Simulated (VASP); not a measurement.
Method: PBEsol GGA, VASP's PBE PAW potentials (set 64) (plane waves; VASP 6.6.1).

Gaps are without spin-orbit coupling.

Problem. Order these relaxed crystals by band gap, smallest first: La2O3, P-3m1 (164); SrBrF, P4/nmm (129); SnO2, P4_2/mnm (136); MgTe, P6_3mc (186).

Solution. SnO2, P4_2/mnm (136) (0.88 eV), MgTe, P6_3mc (186) (2.39 eV), La2O3, P-3m1 (164) (3.78 eV), SrBrF, P4/nmm (129) (5.03 eV)
